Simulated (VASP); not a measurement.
A convergence study with VASP on Ge (diamond): a few settings are varied, all else stays as given below, so the limit is that of these other settings. The cell's lengths are 1 % over those of the tabulated start and one atom is moved, so it is off equilibrium.

```xyz
2
Lattice="0.0000 2.8573 2.8573 2.8573 0.0000 2.8573 2.8573 2.8573 0.0000" Properties=species:S:1:pos:R:3 pbc="T T T"
Ge     0.0000     0.0000     0.0000
Ge     1.4892     1.4286     1.4286
```

Calculation: PBE GGA, VASP's PBE PAW potentials (set 64) (plane waves; VASP 6.6.1). The last row used: ADDGRID = .TRUE., 500 eV cut-off, 9×9×9 Γ-centred mesh, Gaussian smearing of 0.050 eV, potentials Ge_d.

```
setting                                         E (eV/atom)  pressure (GPa)  largest force (eV/Å)  plane waves
----------------------------------------------  -----------  --------------  --------------------  -----------
ADDGRID = unset, ENCUT = 200, PREC = Low            -2.6667         -141.39                 0.578          310
ADDGRID = unset, ENCUT = 200, PREC = Normal         -2.6637         -141.34                 0.571          310
ADDGRID = .TRUE., ENCUT = 200, PREC = Normal        -2.6627         -141.40                 0.555          310
ADDGRID = .TRUE., ENCUT = 200, PREC = Accurate          ___             ___                   ___          310
ADDGRID = unset, ENCUT = 300, PREC = Low            -4.5055            0.27                 0.665          560
ADDGRID = unset, ENCUT = 300, PREC = Normal         -4.5012            0.26                 0.637          560
ADDGRID = .TRUE., ENCUT = 300, PREC = Normal        -4.5010            0.23                 0.642          560
ADDGRID = .TRUE., ENCUT = 300, PREC = Accurate      -4.5007            0.21                 0.641          560
ADDGRID = unset, ENCUT = 400, PREC = Low            -4.5076            1.33                 0.666          869
ADDGRID = unset, ENCUT = 400, PREC = Normal         -4.5031            1.29                 0.642          869
ADDGRID = .TRUE., ENCUT = 400, PREC = Normal        -4.5031            1.29                 0.641          869
ADDGRID = .TRUE., ENCUT = 400, PREC = Accurate      -4.5030            1.30                 0.641          869
ADDGRID = unset, ENCUT = 500, PREC = Low                ___             ___                 0.666         1243
ADDGRID = unset, ENCUT = 500, PREC = Normal         -4.5030            1.57                 0.642         1243
ADDGRID = .TRUE., ENCUT = 500, PREC = Normal        -4.5030            1.56                 0.642         1243
ADDGRID = .TRUE., ENCUT = 500, PREC = Accurate      -4.5030            1.56                 0.642         1243
```

Problem. Fill in the missing entries.

Solution. 
- ADDGRID = unset, ENCUT = 500, PREC = Low, E (eV/atom): -4.5077
- ADDGRID = unset, ENCUT = 500, PREC = Low, pressure (GPa): 1.60
- ADDGRID = .TRUE., ENCUT = 200, PREC = Accurate, E (eV/atom): -2.6681
- ADDGRID = .TRUE., ENCUT = 200, PREC = Accurate, pressure (GPa): -141.12
- ADDGRID = .TRUE., ENCUT = 200, PREC = Accurate, largest force (eV/Å): 0.561

Left out are rungs that failed or repeat a setting and relaxations that didn't move; long series are thinned to 24 rows.

The compound is Ge in the diamond structure. The cell was not relaxed at this level, it is distorted from the ideal structure.
